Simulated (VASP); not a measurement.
VASP runs on Co3As (a trial cell in the D03 structure, space group Fm-3m) share one base input (PBE GGA, plane waves, VASP's PBE PAW potentials (set 64)) and change the settings named in each case.

### KPOINTS
```
K-points
0
Gamma
 6 6 6
```

**POSCAR**
```
Co3As
1
    0.0000000000     2.9138740000     2.9138740000
    2.9138740000     0.0000000000     2.9138740000
    2.9138740000     2.9138740000     0.0000000000
As Co
1 3
Direct
  0.0000000000   0.0000000000   0.0000000000
  0.5000000000   0.5000000000   0.5000000000
  0.2500000000   0.2500000000   0.2500000000
  0.7500000000   0.7500000000   0.7500000000
```

**INCAR**
```
! general
SYSTEM  = Co3As
PREC    = Accurate
ENCUT   = 400   ! plane-wave cut-off (eV)
LREAL   = .FALSE.   ! projection in real space or not
LASPH   = .TRUE.

! electronic loop
EDIFF   = 1E-6
NELM    = 100   ! most electronic steps
ALGO    = Normal
LMAXMIX = 4   ! l cut-off of mixed one-centre charges

! smearing
ISMEAR  = 0   ! Gaussian
SIGMA   = 0.05

! functional
GGA     = PE   ! PBE

! spin
ISPIN   = 2   ! spin-polarised
MAGMOM  = 0.0 3*3.0

! ions
ISIF    = 2

! output
LWAVE   = .FALSE.
LCHARG  = .FALSE.
LORBIT  = 10
```

POTCAR, in this order: As Co (PBE.64 set). Program: vasp_std.

```csv
change,E(σ→0) (eV/atom),pressure (GPa),moment (μB),−TS (eV),irreducible k-points
base run,-6.3858,-7.29,4.60,-0.0036,16
KPOINTS 4×4×4 Monkhorst-Pack mesh,___,___,___,___,10
KPOINTS 5×5×5 Monkhorst-Pack mesh,-6.3857,-8.29,4.24,-0.0043,10
KPOINTS 6×6×6 Monkhorst-Pack mesh,-6.3826,-8.17,4.29,-0.0043,28
KPOINTS 8×8×8 Monkhorst-Pack mesh,-6.3842,-8.01,4.38,-0.0034,60
```

Q: Complete the blanks.

A: 
- KPOINTS 4×4×4 Monkhorst-Pack mesh, E(σ→0) (eV/atom): -6.3812
- KPOINTS 4×4×4 Monkhorst-Pack mesh, pressure (GPa): -7.52
- KPOINTS 4×4×4 Monkhorst-Pack mesh, moment (μB): 4.62
- KPOINTS 4×4×4 Monkhorst-Pack mesh, −TS (eV): -0.0035

Left out are runs that ran out of time, are held back, or changed the cell or the kind of run, fixed moments of cells without a moment, rows past the twelfth, gaps on odd meshes, pressures of charged cells and columns that move by less than the noise.

The structure was generated: Co3As was put into the D03 type (Fm-3m), which need not be its known phase. The cell was not relaxed at this level. The spin order is the one that the start imposed; others were not tried in this run.
